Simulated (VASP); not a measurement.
Calculation: PBE GGA, VASP's PBE PAW potentials (set 64) (plane waves; VASP 6.6.1).

Input for VASP

File KPOINTS:
```
Automatic mesh
0
Gamma
5 5 1
0 0 0
```

File POSCAR:
```
MgSe(100) slab
1
    3.8919606526     0.0000000000     0.0000000000
    0.0000000000     3.8919606526    -0.0000000000
   -0.0000000000    -0.0000000000    31.6332445036
Mg Se
6 6
Direct
  0.0000000000   0.5000000000   0.2825050000
  0.5000000000   0.0000000000   0.3695030000
  0.0000000000   0.5000000000   0.4565010000
  0.5000000000   0.0000000000   0.5434990000
  0.0000000000   0.5000000000   0.6304970000
  0.5000000000   0.0000000000   0.7174950000
  0.0000000000   0.5000000000   0.3695030000
  0.5000000000   0.0000000000   0.2825050000
  0.0000000000   0.5000000000   0.5434990000
  0.5000000000   0.0000000000   0.4565010000
  0.0000000000   0.5000000000   0.7174950000
  0.5000000000   0.0000000000   0.6304970000
```

### INCAR
```
SYSTEM = MgSe(100) slab
PREC = Normal
ENCUT = 400
EDIFF = 1E-5
NELM = 100
ALGO = Normal
LREAL = .FALSE.
LASPH = .TRUE.
ISMEAR = 0
SIGMA = 0.05
GGA = PE
LMAXMIX = 4
LWAVE = .TRUE.
LCHARG = .FALSE.
NELMIN = 4
LDIPOL = .TRUE.
IDIPOL = 3
DIPOL = 0.5 0.5 0.5
IBRION = 2
ISIF = 2
NSW = 50
EDIFFG = -0.03
```

POTCAR, in this order: Mg Se (PBE.64 set). Program: vasp_std.

Output

OSZICAR:
```
...
DAV:   8    -0.441527355889E+02    0.41676E-02   -0.12094E-01   428   0.142E+00    0.363E-01
DAV:   9    -0.441521308343E+02    0.60475E-03   -0.68276E-03   456   0.363E-01    0.232E-01
DAV:  10    -0.441522938322E+02   -0.16300E-03   -0.17798E-03   460   0.185E-01    0.124E-01
DAV:  11    -0.441523773314E+02   -0.83499E-04   -0.17907E-03   442   0.155E-01    0.784E-02
DAV:  12    -0.441524247745E+02   -0.47443E-04   -0.10400E-04   498   0.488E-02    0.649E-02
DAV:  13    -0.441527396917E+02   -0.31492E-03   -0.77648E-04   434   0.131E-01    0.552E-02
DAV:  14    -0.441527715329E+02   -0.31841E-04   -0.17267E-04   442   0.681E-02    0.468E-02
DAV:  15    -0.441528215187E+02   -0.49986E-04   -0.11281E-04   387   0.462E-02    0.161E-02
DAV:  16    -0.441531778643E+02   -0.35635E-03   -0.76707E-05   400   0.375E-02    0.778E-03
DAV:  17    -0.441533033293E+02   -0.12546E-03   -0.12593E-05   326   0.191E-02    0.979E-03
DAV:  18    -0.441533863216E+02   -0.82992E-04   -0.87008E-06   295   0.121E-02    0.956E-03
DAV:  19    -0.441533948698E+02   -0.85482E-05   -0.26844E-06   263   0.785E-03
   1 F= -.44153395E+02 E0= -.44153395E+02  d E =-.441534E+02
       N       E                     dE             d eps       ncg     rms          rms(c)
DAV:   1    -0.442006555865E+02   -0.47269E-01   -0.95532E-01   372   0.392E+00    0.324E-01
DAV:   2    -0.442034552720E+02   -0.27997E-02   -0.45637E-02   442   0.916E-01    0.182E-01
DAV:   3    -0.442032040957E+02    0.25118E-03   -0.26768E-03   474   0.254E-01    0.143E-01
DAV:   4    -0.442030961319E+02    0.10796E-03   -0.41789E-04   421   0.987E-02    0.837E-02
DAV:   5    -0.442029775192E+02    0.11861E-03   -0.38941E-04   421   0.110E-01    0.289E-02
DAV:   6    -0.442030028898E+02   -0.25371E-04   -0.14903E-04   435   0.464E-02    0.204E-02
DAV:   7    -0.442030149943E+02   -0.12104E-04   -0.75742E-06   270   0.121E-02    0.148E-02
DAV:   8    -0.442030703746E+02   -0.55380E-04   -0.13557E-05   319   0.179E-02    0.661E-03
DAV:   9    -0.442031022533E+02   -0.31879E-04   -0.62979E-06   277   0.100E-02    0.294E-03
DAV:  10    -0.442031349966E+02   -0.32743E-04   -0.34795E-06   294   0.648E-03    0.198E-03
DAV:  11    -0.442031711398E+02   -0.36143E-04   -0.40716E-06   294   0.515E-03    0.184E-03
DAV:  12    -0.442031883272E+02   -0.17187E-04   -0.15540E-06   277   0.323E-03    0.161E-03
DAV:  13    -0.442032020510E+02   -0.13724E-04   -0.15385E-06   271   0.349E-03    0.782E-04
DAV:  14    -0.442032101178E+02   -0.80668E-05   -0.11685E-06   277   0.299E-03
   2 F= -.44203210E+02 E0= -.44203210E+02  d E =-.498152E-01
       N       E                     dE             d eps       ncg     rms          rms(c)
DAV:   1    -0.442500760777E+02   -0.46874E-01   -0.85843E+00   372   0.116E+01    0.105E+00
DAV:   2    -0.442757229107E+02   -0.25647E-01   -0.41824E-01   421   0.269E+00    0.570E-01
DAV:   3    -0.442733441944E+02    0.23787E-02   -0.23511E-02   466   0.732E-01    0.447E-01
DAV:   4    -0.442725689074E+02    0.77529E-03   -0.35862E-03   450   0.291E-01    0.271E-01
DAV:   5    -0.442720159556E+02    0.55295E-03   -0.30747E-03   421   0.307E-01    0.819E-02
DAV:   6    -0.442722272000E+02   -0.21124E-03   -0.14077E-03   459   0.140E-01    0.541E-02
DAV:   7    -0.442723390548E+02   -0.11185E-03   -0.12877E-04   452   0.513E-02    0.347E-02
DAV:   8    -0.442725370650E+02   -0.19801E-03   -0.15574E-04   386   0.485E-02    0.184E-02
DAV:   9    -0.442727052156E+02   -0.16815E-03   -0.49804E-05   373   0.338E-02    0.869E-03
DAV:  10    -0.442728497137E+02   -0.14450E-03   -0.30833E-05   365   0.196E-02    0.659E-03
DAV:  11    -0.442729568478E+02   -0.10713E-03   -0.19508E-05   341   0.126E-02    0.441E-03
DAV:  12    -0.442729888891E+02   -0.32041E-04   -0.24519E-06   307   0.596E-03    0.336E-03
DAV:  13    -0.442730409185E+02   -0.52029E-04   -0.10755E-05   341   0.797E-03    0.178E-03
DAV:  14    -0.442730579279E+02   -0.17009E-04   -0.20914E-06   299   0.490E-03    0.796E-04
DAV:  15    -0.442730629615E+02   -0.50336E-05   -0.12525E-06   270   0.255E-03
   3 F= -.44273063E+02 E0= -.44273063E+02  d E =-.119668E+00
       N       E                     dE             d eps       ncg     rms          rms(c)
DAV:   1    -0.442900802067E+02   -0.17022E-01   -0.77978E-01   379   0.373E+00    0.321E-01
DAV:   2    -0.442923030943E+02   -0.22229E-02   -0.39933E-02   435   0.887E-01    0.158E-01
DAV:   3    -0.442921634308E+02    0.13966E-03   -0.28595E-03   458   0.266E-01    0.138E-01
DAV:   4    -0.442921323308E+02    0.31100E-04   -0.39781E-04   457   0.930E-02    0.793E-02
DAV:   5    -0.442920633395E+02    0.68991E-04   -0.19547E-04   460   0.107E-01    0.275E-02
DAV:   6    -0.442920688916E+02   -0.55522E-05   -0.11722E-04   481   0.472E-02    0.164E-02
DAV:   7    -0.442920735669E+02   -0.46753E-05   -0.24783E-05   328   0.197E-02
   4 F= -.44292074E+02 E0= -.44292074E+02  d E =-.190106E-01
       N       E                     dE             d eps       ncg     rms          rms(c)
DAV:   1    -0.442965748910E+02   -0.45060E-02   -0.15585E+00   379   0.525E+00    0.457E-01
DAV:   2    -0.443011022747E+02   -0.45274E-02   -0.80363E-02   435   0.125E+00    0.221E-01
DAV:   3    -0.443008167332E+02    0.28554E-03   -0.55792E-03   457   0.377E-01    0.195E-01
DAV:   4    -0.443007655008E+02    0.51232E-04   -0.82263E-04   457   0.135E-01    0.110E-01
DAV:   5    -0.443006560834E+02    0.10942E-03   -0.37751E-04   467   0.153E-01    0.360E-02
DAV:   6    -0.443006759100E+02   -0.19827E-04   -0.23296E-04   465   0.655E-02    0.217E-02
DAV:   7    -0.443006872487E+02   -0.11339E-04   -0.46393E-05   406   0.266E-02    0.128E-02
DAV:   8    -0.443007096426E+02   -0.22394E-04   -0.44040E-06   277   0.105E-02    0.721E-03
DAV:   9    -0.443007403868E+02   -0.30744E-04   -0.82313E-06   294   0.106E-02    0.283E-03
DAV:  10    -0.443007595038E+02   -0.19117E-04   -0.26703E-06   291   0.643E-03    0.130E-03
DAV:  11    -0.443007810211E+02   -0.21517E-04   -0.26269E-06   286   0.428E-03    0.238E-03
DAV:  12    -0.443007895561E+02   -0.85349E-05   -0.91333E-07   284   0.257E-03
   5 F= -.44300790E+02 E0= -.44300790E+02  d E =-.277266E-01
       N       E                     dE             d eps       ncg     rms          rms(c)
DAV:   1    -0.443078718025E+02   -0.70908E-02   -0.17360E-01   372   0.187E+00    0.174E-01
DAV:   2    -0.443085225013E+02   -0.65070E-03   -0.69418E-03   442   0.369E-01    0.855E-02
DAV:   3    -0.443085370766E+02   -0.14575E-04   -0.12439E-04   449   0.660E-02    0.632E-02
DAV:   4    -0.443085764824E+02   -0.39406E-04   -0.13912E-04   443   0.797E-02    0.845E-03
DAV:   5    -0.443085827783E+02   -0.62959E-05   -0.83873E-05   435   0.420E-02
   6 F= -.44308583E+02 E0= -.44308583E+02  d E =-.779322E-02
       N       E                     dE             d eps       ncg     rms          rms(c)
DAV:   1    -0.443107025451E+02   -0.21261E-02   -0.24105E-01   372   0.221E+00    0.211E-01
DAV:   2    -0.443116293559E+02   -0.92681E-03   -0.98123E-03   442   0.437E-01    0.100E-01
DAV:   3    -0.443116551360E+02   -0.25780E-04   -0.15623E-04   449   0.764E-02    0.735E-02
DAV:   4    -0.443117179384E+02   -0.62802E-04   -0.21967E-04   491   0.999E-02    0.910E-03
DAV:   5    -0.443117248574E+02   -0.69190E-05   -0.11940E-04   421   0.524E-02    0.144E-02
DAV:   6    -0.443117242332E+02    0.62423E-06   -0.30021E-06   242   0.904E-03
   7 F= -.44311724E+02 E0= -.44311724E+02  d E =-.109347E-01
       N       E                     dE             d eps       ncg     rms          rms(c)
DAV:   1    -0.443128979102E+02   -0.11731E-02   -0.18998E-02   386   0.642E-01    0.480E-02
DAV:   2    -0.443129347470E+02   -0.36837E-04   -0.96723E-04   449   0.150E-01    0.338E-02
DAV:   3    -0.443129385153E+02   -0.37683E-05   -0.12859E-04   465   0.488E-02    0.252E-02
DAV:   4    -0.443129362625E+02    0.22528E-05   -0.59364E-06   291   0.139E-02
   8 F= -.44312936E+02 E0= -.44312936E+02  d E =-.121203E-02
```

OUTCAR:
```
------------------------ aborting loop because EDIFF is reached ----------------------------------------
  FORCE on cell =-STRESS in cart. coord.  units (eV):
  Direction    XX          YY          ZZ          XY          YZ          ZX
  --------------------------------------------------------------------------------------
  Total       -2.4410901     -2.4410901     -0.0609106      0.0000000      0.0000000      0.0000000
  in kB       -8.1623229     -8.1623229     -0.2036680      0.0000000      0.0000000      0.0000000
  external PRESSURE =      -5.5094379 kB  Pullay stress =       0.0000000 kB
  volume of cell :      479.16
      direct lattice vectors                 reciprocal lattice vectors
     3.891960653  0.000000000  0.000000000     0.256939905  0.000000000  0.000000000
     0.000000000  3.891960653  0.000000000     0.000000000  0.256939905  0.000000000
     0.000000000  0.000000000 31.633244504     0.000000000  0.000000000  0.031612312
 POSITION                                       TOTAL-FORCE (eV/Angst)
 -----------------------------------------------------------------------------------
      3.89196      1.94598      9.10708         0.000000      0.000000     -0.018986
      1.94598      3.89196     11.58331         0.000000      0.000000      0.013026
      0.00000      1.94598     14.48331         0.000000     -0.000000      0.029020
      1.94598      0.00000     17.14993         0.000000      0.000000     -0.029020
      0.00000      1.94598     20.04994         0.000000      0.000000     -0.013026
      1.94598      0.00000     22.52616         0.000000     -0.000000      0.018986
      0.00000      1.94598     11.72981         0.000000      0.000000     -0.002637
      1.94598      0.00000      8.82945         0.000000      0.000000      0.011781
      0.00000      1.94598     17.21934         0.000000      0.000000      0.005728
      1.94598      0.00000     14.41391        -0.000000      0.000000     -0.005728
      0.00000      1.94598     22.80379         0.000000      0.000000     -0.011781
      1.94598      0.00000     19.90343         0.000000      0.000000      0.002637
 -----------------------------------------------------------------------------------
    total drift:                                0.000000      0.000000     -0.000000
  FREE ENERGIE OF THE ION-ELECTRON SYSTEM (eV)
  ---------------------------------------------------
  free  energy   TOTEN  =       -44.3129362625 eV

  energy  without entropy=      -44.3129362625  energy(sigma->0) =      -44.31293626

 reached required accuracy - stopping structural energy minimisation
```
(Selected blocks of OUTCAR.)

**CONTCAR**
```
MgSe(100) slab
   1.00000000000000
     3.8919606525999999    0.0000000000000000    0.0000000000000000
     0.0000000000000000    3.8919606525999999    0.0000000000000000
     0.0000000000000000    0.0000000000000000   31.6332445036000003
  Mg              Se
     6     6
Direct
     1.0000000000000000    0.5000000000000000    0.2878959867861626
     0.5000000000000000    1.0000000000000000    0.3661750938608537
     0.0000000000000000    0.5000000000000000    0.4578510131209900
     0.5000000000000000    0.0000000000000000    0.5421489868790100
     0.0000000000000000    0.5000000000000000    0.6338249061391464
     0.5000000000000000    0.0000000000000000    0.7121040132138372
     0.0000000000000000    0.5000000000000000    0.3708065508410666
     0.5000000000000000    0.0000000000000000    0.2791193728740325
     0.0000000000000000    0.5000000000000000    0.5443431054588476
     0.5000000000000000    0.0000000000000000    0.4556568945411524
     0.0000000000000000    0.5000000000000000    0.7208806271259675
     0.5000000000000000    0.0000000000000000    0.6291934491589333
```

File OUTCAR:
```
 val. band max:       -0.9926130140   @ k =   0.0000   0.0000   0.0000

 cond. band min:       1.0341549556   @ k =   0.0000   0.0000   0.0000


 Fermi energy:        -0.7708055850

 k-point     1 :       0.0000    0.0000    0.0000
  band No.  band energies     occupation
      1     -13.6178      2.00000
      2     -13.4675      2.00000
      3     -13.0745      2.00000
      4     -12.7531      2.00000
      5     -12.5620      2.00000
      6     -12.3774      2.00000
      7      -4.8606      2.00000
      8      -4.4895      2.00000
      9      -3.7173      2.00000
     10      -2.7917      2.00000
     11      -2.5339      2.00000
     12      -2.5339      2.00000
     13      -2.3529      2.00000
     14      -2.3529      2.00000
     15      -2.0532      2.00000
     16      -1.9383      2.00000
     17      -1.9383      2.00000
     18      -1.5775      2.00000
     19      -1.5775      2.00000
     20      -1.3020      2.00000
     21      -1.2848      2.00000
     22      -1.2848      2.00000
     23      -0.9926      2.00000
     24      -0.9926      2.00000
     25       1.0342      0.00000
     26       1.1744      0.00000
     27       1.6524      0.00000
     28       1.7802      0.00000
     29       2.8129      0.00000
     30       2.8323      0.00000
     31       3.2475      0.00000

 k-point     2 :       0.2000    0.0000    0.0000
  band No.  band energies     occupation
      1     -13.4149      2.00000
      2     -13.2853      2.00000
      3     -12.9236      2.00000
      4     -12.6311      2.00000
      5     -12.4837      2.00000
      6     -12.3488      2.00000
      7      -4.7106      2.00000
      8      -4.6632      2.00000
      9      -4.3339      2.00000
     10      -3.9142      2.00000
     11      -3.4189      2.00000
     12      -3.3741      2.00000
     13      -2.8175      2.00000
     14      -2.7477      2.00000
     15      -2.3196      2.00000
     16      -2.2551      2.00000
     17      -2.1607      2.00000
...
```

The cell is a thin slab with vacuum, built from MgSe (rock salt): (100) face.
